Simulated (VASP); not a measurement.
Given:

```xyz
3
Lattice="1.5846 -2.7447 0.0000 1.5846 2.7447 0.0000 0.0000 0.0000 3.5469" Properties=species:S:1:pos:R:3 pbc="T T T"
Zr     3.1693     0.0000     3.5469
B      1.5846     0.8649     1.7735
B      1.5846    -0.9149     1.7735
```

The numbers are results of PBE GGA, VASP's PBE PAW potentials (set 64) (plane waves; VASP), not measurements. Run with 600 eV cut-off, 10×10×8 Γ-centred mesh, first-order Methfessel-Paxton smearing of 0.10 eV, potentials Zr_sv B.

Question: Estimate the energy per atom (σ→0), largest force, band gap (on the k-mesh) with the smallest direct gap where there is one.

Answer: 
band gap (on the k-mesh): none (metal, semimetal or under 0.01 eV)
energy per atom (σ→0): -8.319 eV/atom
largest force: 0.01518 Ha/bohr

Total energies compare only between runs with the same potentials, cut-off and functional.

The compound is ZrB2 in the AlB2 type structure. This cell was strained or had an atom moved on purpose.
